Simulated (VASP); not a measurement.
All values below come from PBE GGA with D4 dispersion, VASP's PBE PAW potentials (set 64) (plane waves; VASP).

Input for VASP

### POSCAR
```
Cu3Au
1
    3.7289327296     0.0000000000    -0.0000000000
   -0.0000000000     3.7289327296    -0.0000000000
    0.0000000000    -0.0000000000     3.7289327296
Cu Au
3 1
Direct
  0.0000000000   0.5000000000   0.5000000000
  0.5000000000   0.0000000000   0.5000000000
  0.5000000000   0.5000000000   0.0000000000
  0.0000000000   0.0000000000   0.0000000000
```

### INCAR
```
! general
SYSTEM =Cu3Au
PREC   =Accurate
ENCUT  =520   ! plane-wave cut-off (eV)
LREAL  =.False.   ! projection in real space or not
LASPH  =.True.   ! aspherical one-centre terms

! electronic loop
EDIFF  =1E-6   ! SCF stop (eV)
NELM   =100   ! most electronic steps
ALGO   =Normal   ! blocked Davidson
LMAXMIX=6   ! l cut-off of mixed one-centre charges

! smearing
ISMEAR =1   ! Methfessel-Paxton
SIGMA  =0.1   ! width (eV)

! functional
GGA    =PE
IVDW   =13

! ions
IBRION =2
NSW    =60
ISIF   =3   ! ions, shape and volume
EDIFFG =-0.02

! output
LWAVE  =.False.
LCHARG =.False.
```

**KPOINTS**
```
Automatic mesh
0
Gamma
8 8 8
0 0 0
```

POTCAR, in this order: Cu Au (PBE.64 set). Program: vasp_std.

The run wrote:

**OSZICAR**
```
       N       E                     dE             d eps       ncg     rms          rms(c)
DAV:   1     0.359073685692E+03    0.35907E+03   -0.20846E+04  1868   0.277E+03
DAV:   2     0.177123280080E+02   -0.34136E+03   -0.33256E+03  1820   0.449E+02
DAV:   3    -0.161119843362E+02   -0.33824E+02   -0.32422E+02  2310   0.179E+02
DAV:   4    -0.171892526233E+02   -0.10773E+01   -0.10718E+01  2506   0.356E+01
DAV:   5    -0.171997164476E+02   -0.10464E-01   -0.10461E-01  2682   0.316E+00    0.159E+01
DAV:   6    -0.156262729936E+02    0.15734E+01   -0.26049E+01  2066   0.116E+02    0.728E+00
DAV:   7    -0.145741365661E+02    0.10521E+01   -0.67953E+00  2260   0.856E+01    0.517E+00
DAV:   8    -0.145574718956E+02    0.16665E-01   -0.44199E-01  2608   0.871E+00    0.335E+00
DAV:   9    -0.145568517884E+02    0.62011E-03   -0.29704E-01  2808   0.133E+01    0.193E+00
DAV:  10    -0.145292263020E+02    0.27625E-01   -0.13617E-01  2956   0.100E+01    0.168E-01
DAV:  11    -0.145301122292E+02   -0.88593E-03   -0.12288E-02  2586   0.125E+00    0.224E-01
DAV:  12    -0.145299405036E+02    0.17173E-03   -0.35079E-04  2782   0.246E-01    0.810E-02
DAV:  13    -0.145299034041E+02    0.37100E-04   -0.19759E-04  2758   0.159E-01    0.131E-02
DAV:  14    -0.145299033729E+02    0.31190E-07   -0.13927E-05  1962   0.417E-02    0.766E-03
DAV:  15    -0.145299034607E+02   -0.87811E-07   -0.23773E-07  1006   0.816E-03
   1 F= -.16844561E+02 E0= -.16843960E+02  d E =-.168446E+02
       N       E                     dE             d eps       ncg     rms          rms(c)
DAV:   1    -0.146189950607E+02   -0.89092E-01   -0.11506E+00  2032   0.202E+01    0.209E+00
DAV:   2    -0.145722018494E+02    0.46793E-01   -0.56944E-01  1952   0.182E+01    0.906E-01
DAV:   3    -0.145510540759E+02    0.21148E-01   -0.13068E-01  2070   0.103E+01    0.463E-01
DAV:   4    -0.145496372470E+02    0.14168E-02   -0.53774E-03  2758   0.135E+00    0.322E-01
DAV:   5    -0.145489980440E+02    0.63920E-03   -0.28395E-03  2870   0.127E+00    0.129E-01
DAV:   6    -0.145488453613E+02    0.15268E-03   -0.54844E-04  2790   0.436E-01    0.490E-02
DAV:   7    -0.145488369677E+02    0.83936E-05   -0.15430E-04  2798   0.181E-01    0.111E-02
DAV:   8    -0.145488378301E+02   -0.86238E-06   -0.14542E-05  2104   0.447E-02    0.231E-03
DAV:   9    -0.145488377302E+02    0.99965E-07   -0.37130E-07   954   0.118E-02
   2 F= -.16844368E+02 E0= -.16843858E+02  d E =0.192873E-03
       N       E                     dE             d eps       ncg     rms          rms(c)
DAV:   1    -0.145608268354E+02   -0.11989E-01   -0.35258E-01  2032   0.111E+01    0.119E+00
DAV:   2    -0.145469131452E+02    0.13914E-01   -0.18684E-01  1984   0.104E+01    0.537E-01
DAV:   3    -0.145394784732E+02    0.74347E-02   -0.43672E-02  2052   0.614E+00    0.244E-01
DAV:   4    -0.145391391238E+02    0.33935E-03   -0.19369E-03  2762   0.690E-01    0.182E-01
DAV:   5    -0.145389477473E+02    0.19138E-03   -0.87371E-04  2846   0.698E-01    0.638E-02
DAV:   6    -0.145389013560E+02    0.46391E-04   -0.14716E-04  2754   0.212E-01    0.310E-02
DAV:   7    -0.145388953992E+02    0.59568E-05   -0.47974E-05  2808   0.107E-01    0.461E-03
DAV:   8    -0.145388947413E+02    0.65789E-06   -0.45570E-06  1654   0.234E-02
   3 F= -.16845029E+02 E0= -.16844469E+02  d E =-.468001E-03
```

### OUTCAR
```
------------------------ aborting loop because EDIFF is reached ----------------------------------------
  Edisp (eV):   -2.30613
  FORCE on cell =-STRESS in cart. coord.  units (eV):
  Direction    XX          YY          ZZ          XY          YZ          ZX
  --------------------------------------------------------------------------------------
  Total      -0.00285    -0.00285    -0.00285     0.00000     0.00000     0.00000
  in kB      -0.08784    -0.08784    -0.08784     0.00000     0.00000     0.00000
  external pressure =       -0.09 kB  Pullay stress =        0.00 kB
  volume of cell :       52.06
      direct lattice vectors                 reciprocal lattice vectors
     3.734059463  0.000000000  0.000000000     0.267805055  0.000000000 -0.000000000
    -0.000000000  3.734059463  0.000000000    -0.000000000  0.267805055  0.000000000
     0.000000000 -0.000000000  3.734059463    -0.000000000 -0.000000000  0.267805055
  FREE ENERGIE OF THE ION-ELECTRON SYSTEM (eV)
  ---------------------------------------------------
  free  energy   TOTEN  =       -16.8450285986 eV

  energy  without entropy=      -16.8433499005  energy(sigma->0) =      -16.84446903

 reached required accuracy - stopping structural energy minimisation
```
(Selected blocks of OUTCAR.)

**CONTCAR**
```
Cu3Au
   1.00000000000000
     3.7340594631363215    0.0000000000000000    0.0000000000000000
    -0.0000000000000000    3.7340594631363215    0.0000000000000000
     0.0000000000000000   -0.0000000000000000    3.7340594631363215
  Cu              Au
     3     1
Direct
     0.0000000000000000    0.5000000000000000    0.5000000000000000
     0.5000000000000000    0.0000000000000000    0.5000000000000000
     0.5000000000000000    0.5000000000000000    0.0000000000000000
     0.0000000000000000    0.0000000000000000    0.0000000000000000
```

The compound is Cu3Au in the L1_2 structure. This run relaxes it. Symmetry was kept, so distortions that lower it aren't found. The start is the result of an earlier pass.
